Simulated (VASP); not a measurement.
A VASP calculation is set up with these files.

**INCAR**
```
SYSTEM = TiB2
PREC = Accurate
ENCUT = 520
EDIFF = 1E-6
NELM = 100
ALGO = Normal
LREAL = .FALSE.
LASPH = .TRUE.
ISMEAR = 1
SIGMA = 0.1
GGA = PE
LMAXMIX = 4
LWAVE = .FALSE.
LCHARG = .FALSE.
ISIF = 2
IBRION = 2
NSW = 2
EDIFFG = -0.01
```

POSCAR:
```
TiB2
1
    1.5150000000    -2.6240570000     0.0000000000
    1.5150000000     2.6240570000     0.0000000000
    0.0000000000     0.0000000000     3.2300000000
Ti B
1 2
Direct
  0.0300767283   0.0491311925   0.0000000000
  0.3333330000   0.6666670000   0.5000000000
  0.6666670000   0.3333330000   0.5000000000
```

### KPOINTS
```
Automatic mesh
0
Gamma
9 9 7
0 0 0
```

POTCAR, in this order: Ti_sv B (PBE.64 set). Program: vasp_std.

Output of the run:

File standard output:
```
 POSCAR found type information on POSCAR TiB
 POSCAR found :  2 types and       3 ions
 Reading from existing POTCAR
 Reading from existing POTCAR
 LDA part: xc-table for (Slater+PW92), standard interpolation
 POSCAR, INCAR and KPOINTS ok, starting setup
 WAVECAR not read
 entering main loop
       N       E                     dE             d eps       ncg     rms          rms(c)
DAV:   1     0.120879328873E+03    0.12088E+03   -0.88894E+03  4264   0.158E+03
DAV:   2    -0.191854132711E+02   -0.14006E+03   -0.13636E+03  4339   0.396E+02
DAV:   3    -0.291682985047E+02   -0.99829E+01   -0.97839E+01  6828   0.942E+01
DAV:   4    -0.294578605494E+02   -0.28956E+00   -0.28933E+00  5161   0.151E+01
DAV:   5    -0.294676273647E+02   -0.97668E-02   -0.97660E-02  6647   0.245E+00    0.168E+01
DAV:   6    -0.242701909630E+02    0.51974E+01   -0.26555E+01  5708   0.598E+01    0.390E+00
DAV:   7    -0.243083807220E+02   -0.38190E-01   -0.18927E+00  4670   0.160E+01    0.339E+00
DAV:   8    -0.243168539123E+02   -0.84732E-02   -0.17570E-01  6188   0.394E+00    0.771E-01
DAV:   9    -0.243097160722E+02    0.71378E-02   -0.73037E-02  5915   0.363E+00    0.282E-01
DAV:  10    -0.243090202442E+02    0.69583E-03   -0.48284E-03  5416   0.964E-01    0.657E-02
DAV:  11    -0.243090461462E+02   -0.25902E-04   -0.40831E-04  6214   0.259E-01    0.611E-02
DAV:  12    -0.243090193473E+02    0.26799E-04   -0.17412E-04  5720   0.179E-01    0.100E-02
DAV:  13    -0.243090179721E+02    0.13752E-05   -0.11484E-05  5275   0.465E-02    0.201E-03
DAV:  14    -0.243090179654E+02    0.66423E-08   -0.27110E-07  2362   0.662E-03
   1 F= -.24309018E+02 E0= -.24309013E+02  d E =-.243090E+02
 curvature:   0.00 expect dE= 0.000E+00 dE for cont linesearch  0.000E+00
 trial: gam= 0.00000 g(F)=  0.243E+00 g(S)=  0.000E+00 ort = 0.000E+00 (trialstep = 0.100E+01)
 search vector abs. value=  0.243E+00
 bond charge predicted
       N       E                     dE             d eps       ncg     rms          rms(c)
DAV:   1    -0.241691399134E+02    0.13988E+00   -0.27802E+01  5406   0.136E+02    0.113E+00
DAV:   2    -0.244269203278E+02   -0.25778E+00   -0.27541E+00  4294   0.189E+01    0.511E-01
DAV:   3    -0.244292045062E+02   -0.22842E-02   -0.47637E-02  5554   0.213E+00    0.285E-01
DAV:   4    -0.244284827999E+02    0.72171E-03   -0.30161E-03  4520   0.517E-01    0.604E-02
DAV:   5    -0.244284909482E+02   -0.81483E-05   -0.14924E-04  5394   0.137E-01    0.202E-02
DAV:   6    -0.244284897270E+02    0.12213E-05   -0.91134E-06  4980   0.370E-02    0.703E-03
DAV:   7    -0.244284898622E+02   -0.13524E-06   -0.13782E-06  2942   0.137E-02
   2 F= -.24428490E+02 E0= -.24428701E+02  d E =-.119472E+00
 trial-energy change:   -0.119472  1 .order   -0.118609   -0.242848    0.005629
 step:   0.9778(harm=  0.9773)  dis= 0.04261  next Energy=   -24.428552 (dE=-0.120E+00)
```

OUTCAR:
```
------------------------ aborting loop because EDIFF is reached ----------------------------------------
  FORCE on cell =-STRESS in cart. coord.  units (eV):
  Direction    XX          YY          ZZ          XY          YZ          ZX
  --------------------------------------------------------------------------------------
  Total        0.1636482      0.1301213     -0.2243834      0.0172433      0.0000000      0.0000000
  in kB       10.2094717      8.1178430    -13.9985462      1.0757553      0.0000000      0.0000000
  external PRESSURE =       1.4429228 kB  Pullay stress =       0.0000000 kB
  volume of cell :       25.68
      direct lattice vectors                 reciprocal lattice vectors
     1.515000000 -2.624057000  0.000000000     0.330033003 -0.190544641  0.000000000
     1.515000000  2.624057000  0.000000000     0.330033003  0.190544641  0.000000000
     0.000000000  0.000000000  3.230000000     0.000000000  0.000000000  0.309597523
 POSITION                                       TOTAL-FORCE (eV/Angst)
 -----------------------------------------------------------------------------------
      0.03854      0.01604      0.00000         0.031608      0.013627      0.000000
      1.55857      0.89458      1.61500        -0.108672     -0.100302      0.000000
      1.55288     -0.86062      1.61500         0.077064      0.086675      0.000000
 -----------------------------------------------------------------------------------
    total drift:                                0.000848      0.000386     -0.000000
  FREE ENERGIE OF THE ION-ELECTRON SYSTEM (eV)
  ---------------------------------------------------
  free  energy   TOTEN  =       -24.4284898622 eV

  energy  without entropy=      -24.4291217898  energy(sigma->0) =      -24.42870050
```
(Selected blocks of OUTCAR.)

Q: Read input and log: which fault does this run have?
A. EDIFFG is positive, so the stop tests the energy change and not the forces
B. NELM is too small, so the electronic loop ends before EDIFF is met
C. NSW is too small for the relaxation to finish
D. the lattice was typed in bohr, and VASP reads ångström

A: C, NSW is too small for the relaxation to finish. The run did not converge; its last values are not results. Against the sound run, the energy per atom (σ→0) hardly moves; the pressure stays essentially unchanged; the largest force rises by 0.143 eV/Å.

To mend it, set NSW = 40.

The mended run (PBE GGA, plane waves, VASP's PBE PAW potentials (set 64)) converges, and its OSZICAR ends with
```
   5 F= -.24429064E+02 E0= -.24429270E+02  d E =-.512991E-03
```

The compound is TiB2 in the AlB2 type structure. In the starting cell atoms are displaced from their ideal sites.
